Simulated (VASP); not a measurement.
# Pr (P6_3/mmc) in VASP: single point with RPBE

Aim: the single point of Pr with RPBE.

All numbers are computed with VASP 6.6.1; they aren't measurements. Logs are shortened: lines on timing, memory, paths and dates and some standing lists are left out, and cuts for length are marked.

### 1 The cell of the first run

The structure is hexagonal, space group P6_3/mmc (No. 194). The conventional cell has a = 3.713 Å, b = 3.713 Å, c = 12.155 Å, α = 90.00°, β = 90.00°, γ = 120.00°. Pr (site symmetry -3m) has 12 Pr at 3.71 to 3.72 Å within 4.9 Å. Pr (site symmetry -6m2) has 12 Pr at 3.71 to 3.72 Å within 4.9 Å.

### 2 Single point, RPBE, collinear spin, ferromagnetic start

INCAR reads:

```
SYSTEM = Pr
PREC     = Accurate       ! precision mode
ENCUT    = 600            ! plane-wave cutoff, eV
EDIFF    = 1E-6           ! SCF threshold, eV
ISMEAR   = -1             ! smearing method
SIGMA    = 0.05           ! smearing width, eV
LREAL    = .False.        ! projectors in reciprocal space
LASPH    = .True.         ! aspherical terms in the spheres
NELM     = 200            ! most SCF steps
ALGO     = Normal         ! electronic algorithm
ISIF     = 2              ! what is computed and relaxed
LWAVE    = .False.        ! write WAVECAR
LCHARG   = .False.        ! write CHGCAR
ISPIN    = 2              ! spin polarisation
MAGMOM   = 2.538 2.538 2.547 2.547 ! initial moments
LORBIT   = 11             ! projections on sites
LMAXMIX  = 6              ! l up to which the mixer works
GGA      = RP             ! functional
NBANDS   = 38             ! bands
GGA_COMPAT= .False.      
KPAR     = 4
```

KPOINTS reads:

```
regular mesh
0
Gamma
  13 13 4
  0 0 0
```

POSCAR reads:

```
Pr
1.0
    3.7125143199      0.0000000000      0.0000000000
   -1.8562571600      3.2151317130      0.0000000000
    0.0000000000      0.0000000000     12.1552212056
Pr
4
Direct
    0.0000000000      1.0000000000      1.0000000000
    0.0000000000      1.0000000000      0.5000000000
    0.3333333333      0.6666666667      0.7500000000
    0.6666666667      0.3333333333      0.2500000000
```

Potentials or basis: VASP PAW PBE potentials, release 64 (Pr).

The run is started by

```
cat potpaw_PBE.64/Pr/POTCAR > POTCAR
mpirun -np 4 vasp_std > vasp.out
```

OUTCAR:

```text
SYSTEM = Pr
   PREC = Accurate
   ENCUT = 600
   EDIFF = 1E-6
   ISMEAR = -1
   LREAL = .False.
   LASPH = .True.
   NELM = 200
   ISIF = 2
   ISPIN = 2
   LORBIT = 11
   GGA = RP

 ion  position               nearest neighbor table
   1  0.000  0.000  0.000-
   2  0.000  0.000  0.500-
   3  0.333  0.667  0.750-
   4  0.667  0.333  0.250-

  LATTYP: Found a hexagonal cell.
 ALAT       =     3.7125143199
 C/A-ratio  =     3.2741210291

  Lattice vectors:

 A1 = (   3.7125143199,   0.0000000000,   0.0000000000)
 A2 = (  -1.8562571600,   3.2151317130,   0.0000000000)
 A3 = (   0.0000000000,   0.0000000000,  12.1552212056)

Analysis of symmetry for initial positions (statically):
=====================================================================
 Subroutine PRICEL returns:
 Original cell was already a primitive cell.

 Routine SETGRP: Setting up the symmetry group for a
 hexagonal supercell.

 Subroutine GETGRP returns: Found 24 space group operations
 (whereof 12 operations were pure point group operations)
 out of a pool of 24 trial point group operations.

The static configuration has the point symmetry D_3d.
 The point group associated with its full space group is D_6h.

Analysis of symmetry for dynamics (positions and initial velocities):
=====================================================================
 Subroutine PRICEL returns:
 Original cell was already a primitive cell.

 Routine SETGRP: Setting up the symmetry group for a
 hexagonal supercell.

 Subroutine GETGRP returns: Found 24 space group operations
 (whereof 12 operations were pure point group operations)
 out of a pool of 24 trial point group operations.

The dynamic configuration has the point symmetry D_3d.
 The point group associated with its full space group is D_6h.

Analysis of structural, dynamic, and magnetic symmetry:
=====================================================================
 Subroutine PRICEL returns:
 Original cell was already a primitive cell.

 Routine SETGRP: Setting up the symmetry group for a
 hexagonal supercell.

 Subroutine GETGRP returns: Found 24 space group operations
 (whereof 12 operations were pure point group operations)
 out of a pool of 24 trial point group operations.

The overall configuration has the point symmetry D_3d.
 The point group associated with its full space group is D_6h.

 Subroutine INISYM returns: Found 24 space group operations
 (whereof 12 operations are pure point group operations),
 and found     1 'primitive' translations

----------------------------------------------------------------------------------------

                                     Primitive cell

  volume of cell :     145.0874

  direct lattice vectors                    reciprocal lattice vectors
     3.712514320  0.000000000  0.000000000     0.269359230  0.155514624  0.000000000
    -1.856257160  3.215131713  0.000000000     0.000000000  0.311029248  0.000000000
     0.000000000  0.000000000 12.155221206     0.000000000  0.000000000  0.082269173

  length of vectors
     3.712514320  3.712514320 12.155221206     0.311029248  0.311029248  0.082269173

  position of ions in fractional coordinates (direct lattice)
     0.000000000  0.000000000  0.000000000
     0.000000000  0.000000000  0.500000000
     0.333333333  0.666666667  0.750000000
     0.666666667  0.333333333  0.250000000

  ion indices of the primitive-cell ions
   primitive index   ion index
                 1           1
                 2           2
                 3           3
                 4           4

----------------------------------------------------------------------------------------

 KPOINTS: regular mesh

Automatic generation of k-mesh.
 Grid dimensions read from file:
 generate k-points for:   13   13    4

 Generating k-lattice:

  Cartesian coordinates                     Fractional coordinates (reciprocal lattice)
     0.020719941  0.011962663  0.000000000     0.076923077 -0.000000000  0.000000000
     0.000000000  0.023925327  0.000000000     0.000000000  0.076923077  0.000000000
     0.000000000  0.000000000  0.020567293     0.000000000  0.000000000  0.250000000

  Length of vectors
     0.023925327  0.023925327  0.020567293

  Shift w.r.t. Gamma in fractional coordinates (k-lattice)
     0.000000000  0.000000000  0.000000000

 Subroutine IBZKPT returns following result:
 ===========================================

 Found     63 irreducible k-points:

 Following reciprocal coordinates:
            Coordinates               Weight
  0.000000  0.000000  0.000000      1.000000
  0.076923  0.000000  0.000000      6.000000
  0.153846  0.000000  0.000000      6.000000
  0.230769  0.000000  0.000000      6.000000
  0.307692  0.000000  0.000000      6.000000
  0.384615  0.000000  0.000000      6.000000
[... 16 lines left out ...]
  0.076923  0.000000  0.250000     12.000000
  0.153846  0.000000  0.250000     12.000000
 [... further k-points ...]
   k-points           NKPTS =     63   k-points in BZ     NKDIM =     63   number of bands    NBANDS=     38
   number of dos      NEDOS =    301   number of ions     NIONS =      4
   total plane-waves  NPLWV =  88200
   dimension x,y,z NGX =    30 NGY =   30 NGZ =   98
   dimension x,y,z NGXF=    60 NGYF=   60 NGZF=  196
   ions per type =               4
   NGX,Y,Z   is equivalent  to a cutoff of  13.43, 13.43, 13.40 a.u.
   NGXF,Y,Z  is equivalent  to a cutoff of  26.87, 26.87, 26.81 a.u.
 SYSTEM =  Pr
   PREC   = accura    normal or accurate (medium, high low for compatibility)
   ISTART =      0    job   : 0-new  1-cont  2-samecut
   ICHARG =      2    charge: 1-file 2-atom 10-const
   ISPIN  =      2    spin polarized calculation?
   LNONCOLLINEAR =      F non collinear calculations
   LSORBIT =      F    spin-orbit coupling
   LASPH  =      T    aspherical Exc in radial PAW
   ENCUT  =  600.0 eV  44.10 Ry    6.64 a.u.   7.41  7.41 24.28*2*pi/ulx,y,z
   NELM   =    200;   NELMIN=  2; NELMDL= -5     # of ELM steps
   EDIFF  = 0.1E-05   stopping-criterion for ELM
   LREAL  =      F    real-space projection
   EDIFFG = 0.1E-04   stopping-criterion for IOM
   NSW    =      0    number of steps for IOM
   IBRION =     -1    ionic relax: 0-MD 1-quasi-New 2-CG
   NFREE  =      0    steps in history (QN), initial steepest desc. (CG)
   ISIF   =      2    stress and relaxation
   ISYM   =      2    0-nonsym 1-usesym 2-fastsym
   POTIM  = 0.5000    time-step for ionic-motion
   TEBEG  =    0.0;   TEEND  =   0.0 temperature during run
   PSTRESS=    0.0 pullay stress
   NELECT =      52.0000    total number of electrons
   NUPDOWN=      -1.0000    fix difference up-down
   EMIN   =  10.00;   EMAX   =-10.00  energy-range for DOS
   EFERMI =   0.00;   METHOD = LEGACY
   ISMEAR =    -1;   SIGMA  =   0.05  broadening in eV -4-tet -1-fermi 0-gaus
   EFERMI_NEDOS =   21; number of points for ismear=-14 and -15
   IALGO  =     38    algorithm
   IMIX   =      4    mixing-type and parameters
     AMIX     =   0.40;   BMIX     =  1.00
     AMIX_MAG =   1.60;   BMIX_MAG =  1.00
  volume/ion in A,a.u.               =      36.27       244.77
  Fermi-wavevector in a.u.,A,eV,Ry     =   1.162874  2.197513 18.398833  1.352276
  Thomas-Fermi vector in A             =   2.299430
   LORBIT       =     11    0 simple, 1 ext, 2 COOP (PROOUT), +10 PAW based schemes
   GGA     = RP    functional components
   LHFCALC =     F    Hartree Fock is set to
   AEXX    =    0.0000 exact exchange contribution
   IVDW    =     0    specifies the selected vdW correction
   LEPSILON=     F    determine dielectric tensor
   LRPA    =     F    only Hartree local field effects (RPA)
 spin polarized calculation
  energy-cutoff  :      600.00
  volume of cell :      145.09
 maximum number of plane-waves:      4891
 NGX is ok and might be reduce to    30
   NGX = 15   NGY = 15   NGZ = 49

 number of electron      52.0000010 magnetization       9.7924373

 number of electron      52.0000011 magnetization      10.8893625

 Free energy of the ion-electron system (eV)
  ---------------------------------------------------
  ext. energy  EPLUGINS =         0.00000000
  ---------------------------------------------------
  free energy    TOTEN  =       -20.52726725 eV

  energy without entropy =      -20.32037667  energy(sigma->0) =      -20.42382196

 E-fermi :   5.8145     XC(G=0):  -9.6119

 val. band max:        5.8132141724   @ k =   0.0769   0.0000   0.2500
 cond. band min:       5.8145557428   @ k =   0.3846   0.0000   0.0000
 fundamental gap:      0.0013415703
 Fermi energy:         5.8145172054

 spin component 1

 k-point     1 :       0.0000    0.0000    0.0000
  band No.  band energies     occupation
      1     -30.2926      1.00000
      2     -30.2331      1.00000
      3     -30.2185      1.00000
      4     -30.1576      1.00000
      5     -12.8902      1.00000
      6     -12.3852      1.00000
[... 30 lines left out ...]
     37       6.2803      0.00009
     38       6.3050      0.00005
[... 941 lines left out ...]
     37       6.0173      0.01702
     38       6.1709      0.00080

 [... further k-points ...]

 spin component 2

 k-point     1 :       0.0000    0.0000    0.0000
  band No.  band energies     occupation
      1     -29.1860      1.00000
      2     -29.1218      1.00000
      3     -29.1078      1.00000
      4     -29.0419      1.00000
      5     -12.1268      1.00000
      6     -11.6144      1.00000
[... 30 lines left out ...]
     37       7.5003      0.00000
     38       7.5952      0.00000
[... 941 lines left out ...]
     37       7.4606      0.00000
     38       7.4615      0.00000

 [... further k-points ...]

------------------------ aborting loop because EDIFF is reached ----------------------------------------

  FORCE on cell =-STRESS in cart. coord.  units (eV):
  Direction    XX          YY          ZZ          XY          YZ          ZX
  --------------------------------------------------------------------------------------
  -------------------------------------------------------------------------------------
  Total        0.2972964      0.2972964      0.1048433     -0.0000000     -0.0000000      0.0000000
  in kB        3.2829969      3.2829969      1.1577676     -0.0000000     -0.0000000      0.0000000
  external PRESSURE =       2.5745871 kB  Pullay stress =       0.0000000 kB

 VOLUME and BASIS-vectors are now :
 -----------------------------------------------------------------------------
  energy-cutoff  :      600.00
  volume of cell :      145.09
      direct lattice vectors                 reciprocal lattice vectors
     3.712514320  0.000000000  0.000000000     0.269359230  0.155514624  0.000000000
    -1.856257160  3.215131713  0.000000000     0.000000000  0.311029248  0.000000000
     0.000000000  0.000000000 12.155221206     0.000000000  0.000000000  0.082269173

 POSITION                                       TOTAL-FORCE (eV/Angst)
 -----------------------------------------------------------------------------------
      0.00000      0.00000      0.00000        -0.000000      0.000000      0.000000
      0.00000      0.00000      6.07761        -0.000000      0.000000      0.000000
     -0.00000      2.14342      9.11642        -0.000000     -0.000000      0.000000
      1.85626      1.07171      3.03881         0.000000      0.000000     -0.000000
 -----------------------------------------------------------------------------------
    total drift:                                0.000000     -0.000000      0.000000

  FREE ENERGIE OF THE ION-ELECTRON SYSTEM (eV)
  ---------------------------------------------------
  free  energy   TOTEN  =       -20.5272672455 eV

  energy  without entropy=      -20.3203766698  energy(sigma->0) =      -20.42382196

 total charge

# of ion       s       p       d       f       tot
--------------------------------------------------
    1        2.001   5.300   0.554   2.183  10.039
    2        2.001   5.300   0.554   2.183  10.039
    3        2.004   5.301   0.547   2.182  10.034
    4        2.004   5.301   0.547   2.182  10.034
--------------------------------------------------
tot          8.010  21.202   2.203   8.730  40.146

 magnetization (x)

# of ion       s       p       d       f       tot
--------------------------------------------------
    1       -0.011  -0.030   0.123   2.137   2.219
    2       -0.011  -0.030   0.123   2.137   2.219
    3       -0.013  -0.027   0.110   2.142   2.212
    4       -0.013  -0.027   0.110   2.142   2.212
--------------------------------------------------
tot         -0.048  -0.113   0.465   8.559   8.863
```

Run time: 56 min. Hardware: 4 MPI ranks of AMD EPYC 7R43 (Zen 3), shared host; peak memory 0.78 GiB.

What came out:

| Item | Value |
| --- | --- |
| Free energy | -20.5273 eV |
| Pressure | 0.3 GPa |
| Net moment | 10.89 μB per cell |
| Site moments | Pr +2.22, +2.21 (each value once) μB |
| Valence electrons inside the program's atomic spheres | Pr 10.04, 10.03 (each value once) |

Levels at points of the mesh, in eV from the Fermi level:
Spin up:
| k point | band 28 | band 29 | band 30 | band 31 | band 32 | band 33 | band 34 | band 35 | band 36 | band 37 |
| --- | --- | --- | --- | --- | --- | --- | --- | --- | --- | --- |
| (0.00, 0.00, 0.00) | -0.01 | 0.01 | 0.01 | 0.05 | 0.05 | 0.08 | 0.08 | 0.09 | 0.09 | 0.47 |
| (0.00, 0.00, 0.50) | 0.00 | 0.00 | 0.00 | 0.08 | 0.08 | 0.08 | 0.08 | 0.08 | 0.08 | 0.51 |
Spin down:
```
           k point  band 17  band 18  band 19  band 20  band 21  band 22  band 23  band 24
(0.00, 0.00, 0.00)    -3.20    -1.84    -1.82    -1.29     0.90     1.04     1.35     1.43
(0.00, 0.00, 0.50)    -2.77    -2.77    -1.32    -1.32     1.21     1.21     1.40     1.40
```

Caveat: the magnetic or orbital state may not be the lowest; the highest band is partly filled, so the run has too few bands; the PAW data sets were made with another functional, which shifts forces and pressure a little; spin-orbit coupling is left out, which moves the levels of the heavy elements; semilocal functionals describe open f shells poorly, which spoils levels, moments and volumes. The state reached can hang on the start; a lower one may exist.
